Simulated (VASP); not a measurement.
Energy against volume of Cu$_{3}$Au (L1_2). Level of theory: rev-vdW-DF2, VASP's PBE PAW potentials (set 64) (plane waves; VASP). Run with 520 eV cut-off, 8×8×8 Γ-centred mesh, first-order Methfessel-Paxton smearing of 0.10 eV, potentials Cu Au.

| V (Å³/atom) | E (eV/atom) |
|---|---|
| 12.815 | -1.20097 |
| 13.211 | -1.20882 |
| 13.607 | -1.20525 |
| 14.004 | -1.19220 |

Problem. Fit these four points and predict the energy of the run at 12.418 Å³/atom.

Solution. A cubic in V^(−2/3), the third-order Birch-Murnaghan form, passes through the four points with V0 = 13.27 Å³/atom and B0 = 150 GPa, and gives -1.1793 eV/atom there. The run gave -1.1794 eV/atom, -0.2 meV/atom from the fit; all five points give B0 = 150 GPa.

The compound is Cu3Au in the L1_2 structure. It was relaxed first.
